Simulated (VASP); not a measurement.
Given a cell that is already compressed, at a calculated pressure of about 4.9 GPa:

```
ZnF2
1.0
    4.71197     0.00000     0.00000
    0.00000     4.71197     0.00000
    0.00000     0.00000     3.15864
Zn F
2 4
Direct
  0.00000   0.00000   0.00000
  0.50000   0.50000   0.50000
  0.30284   0.30284   0.00000
  0.80284   0.19716   0.50000
  0.19716   0.80284   0.50000
  0.69716   0.69716   0.00000
```

Computed with PBE GGA, VASP's PBE PAW potentials (set 64) (plane waves; VASP). Run with 620 eV cut-off, 5×5×7 Γ-centred mesh, Gaussian smearing of 0.050 eV, potentials Zn F.

Energy and stress use the plane-wave basis of the starting cell.

Problem. The ions, cell shape and volume at an external pressure of 10.0 GPa are relaxed. Predict the relaxed structure.

Solution. 
```
ZnF2
1.0
    4.64295     0.00000     0.00000
    0.00000     4.64295     0.00000
    0.00000     0.00000     3.13199
Zn F
2 4
Direct
  0.00000   0.00000   0.00000
  0.50000   0.50000   0.50000
  0.30231   0.30231   0.00000
  0.80231   0.19769   0.50000
  0.19769   0.80231   0.50000
  0.69769   0.69769   0.00000
```
Space group P4_2/mnm (136), at a tolerance of 0.03 Å.

Problem. How do energy and volume change from the first to the last step?

Solution. The energy (σ→0) changes by +19.8 meV/atom and the volume by -3.7 %, in 6 ionic steps.

The compound is ZnF2 in the rutile structure. This run relaxes it under an external pressure of 10 GPa. Symmetry was kept, so distortions that lower it aren't found.
